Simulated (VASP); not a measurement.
Output of a VASP run:

### OSZICAR
```
       N       E                     dE             d eps       ncg     rms          rms(c)
DAV:   1     0.106032469477E+03    0.10603E+03   -0.84454E+03   528   0.117E+03
DAV:   2    -0.109655199261E+01   -0.10713E+03   -0.10245E+03   575   0.277E+02
DAV:   3    -0.565298006656E+01   -0.45564E+01   -0.45357E+01   630   0.583E+01
DAV:   4    -0.568608319791E+01   -0.33103E-01   -0.33093E-01   565   0.524E+00
DAV:   5    -0.568655843507E+01   -0.47524E-03   -0.47523E-03   630   0.626E-01    0.110E+01
DAV:   6    -0.528718934839E+01    0.39937E+00   -0.86727E-01   775   0.150E+01    0.822E+00
DAV:   7    -0.527583789648E+01    0.11351E-01   -0.16825E-01   525   0.352E+00    0.350E+00
DAV:   8    -0.527233462322E+01    0.35033E-02   -0.21553E-02   570   0.218E+00    0.253E-01
DAV:   9    -0.527194869889E+01    0.38592E-03   -0.24103E-03   595   0.850E-01    0.687E-02
DAV:  10    -0.527196696216E+01   -0.18263E-04   -0.19167E-04   555   0.142E-01    0.616E-02
DAV:  11    -0.527196914831E+01   -0.21861E-05   -0.73302E-06   610   0.236E-02    0.497E-02
DAV:  12    -0.527197464270E+01   -0.54944E-05   -0.13961E-05   530   0.510E-02    0.197E-02
DAV:  13    -0.527197436604E+01    0.27666E-06   -0.35736E-06   590   0.147E-02
   1 F= -.52719744E+01 E0= -.52718619E+01  d E =-.527197E+01
       N       E                     dE             d eps       ncg     rms          rms(c)
DAV:   1    -0.539598117973E+01   -0.12401E+00   -0.25193E+00   530   0.212E+01    0.286E+00
DAV:   2    -0.528867771542E+01    0.10730E+00   -0.24865E-01   555   0.790E+00    0.112E+00
DAV:   3    -0.527660136543E+01    0.12076E-01   -0.33694E-02   555   0.215E+00    0.106E+00
DAV:   4    -0.527534064264E+01    0.12607E-02   -0.23322E-03   530   0.479E-01    0.168E-01
DAV:   5    -0.527516613356E+01    0.17451E-03   -0.69213E-04   645   0.436E-01    0.363E-02
DAV:   6    -0.527517010235E+01   -0.39688E-05   -0.82068E-05   535   0.111E-01    0.237E-02
DAV:   7    -0.527517230948E+01   -0.22071E-05   -0.24967E-06   494   0.146E-02    0.108E-02
DAV:   8    -0.527517184773E+01    0.46175E-06   -0.30990E-06   545   0.283E-02
   2 F= -.52751718E+01 E0= -.52750594E+01  d E =-.319748E-02
       N       E                     dE             d eps       ncg     rms          rms(c)
DAV:   1    -0.528575030317E+01   -0.10578E-01   -0.20467E-01   530   0.597E+00    0.749E-01
DAV:   2    -0.527677280133E+01    0.89775E-02   -0.21298E-02   550   0.237E+00    0.287E-01
DAV:   3    -0.527584084440E+01    0.93196E-03   -0.29687E-03   550   0.621E-01    0.271E-01
DAV:   4    -0.527577672121E+01    0.64123E-04   -0.20244E-04   535   0.168E-01    0.315E-02
DAV:   5    -0.527576661935E+01    0.10102E-04   -0.67733E-05   635   0.137E-01    0.192E-02
DAV:   6    -0.527576763186E+01   -0.10125E-05   -0.76402E-06   550   0.367E-02    0.706E-03
DAV:   7    -0.527576785177E+01   -0.21991E-06   -0.13157E-07   260   0.321E-03
   3 F= -.52757679E+01 E0= -.52756554E+01  d E =-.379349E-02
```

File OUTCAR:
```
------------------------ aborting loop because EDIFF is reached ----------------------------------------
  FORCE on cell =-STRESS in cart. coord.  units (eV):
  Direction    XX          YY          ZZ          XY          YZ          ZX
  --------------------------------------------------------------------------------------
  Total        0.0061757      0.0061757      0.0061757      0.0000000      0.0000000     -0.0000000
  in kB        0.1938148      0.1938148      0.1938148      0.0000000      0.0000000     -0.0000000
  external PRESSURE =       0.1938148 kB  Pullay stress =       0.0000000 kB
  volume of cell :       51.05
      direct lattice vectors                 reciprocal lattice vectors
    -0.000000000  2.944373650  2.944373650    -0.169815404  0.169815404  0.169815404
     2.944373650  0.000000000  2.944373650     0.169815404 -0.169815404  0.169815404
     2.944373650  2.944373650 -0.000000000     0.169815404  0.169815404 -0.169815404
  FREE ENERGIE OF THE ION-ELECTRON SYSTEM (eV)
  ---------------------------------------------------
  free  energy   TOTEN  =        -5.2757678518 eV

  energy  without entropy=       -5.2755429795  energy(sigma->0) =       -5.27565542

 reached required accuracy - stopping structural energy minimisation
```
(Selected blocks of OUTCAR.)

File POSCAR:
```
HgS
1
    0.0000000000     2.9250000000     2.9250000000
    2.9250000000     0.0000000000     2.9250000000
    2.9250000000     2.9250000000     0.0000000000
Hg S
1 1
Direct
  0.0000000000   0.0000000000   0.0000000000
  0.7500000000   0.7500000000   0.7500000000
```

**Question.** Reconstruct the remaining input files.

**Answer.** One answer among several that fit: the input of the run itself, PBEsol GGA, plane waves, VASP's PBE PAW potentials (set 64).

INCAR:
```
# general
SYSTEM   =  HgS
PREC     =  Accurate
ENCUT    =  480
LREAL    =  F
LASPH    =  T

# electronic loop
EDIFF    =  1E-6
NELM     =  100
ALGO     =  Normal
LMAXMIX  =  6

# smearing
ISMEAR   =  0
SIGMA    =  0.05

# functional
GGA      =  PS

# ions
IBRION   =  2
NSW      =  60
ISIF     =  3
EDIFFG   =  -0.01

# output
LWAVE    =  F
LCHARG   =  F
```

### KPOINTS
```
Automatic mesh
0
Gamma
7 7 7
0 0 0
```

POTCAR, in this order: Hg S (PBE.64 set). Program: vasp_std.

Energy and stress use the plane-wave basis of the starting cell.

The compound is HgS in the zinc blende structure, metacinnabar; cinnabar is the stable form. This run relaxes it. Symmetry was kept, so distortions that lower it aren't found.
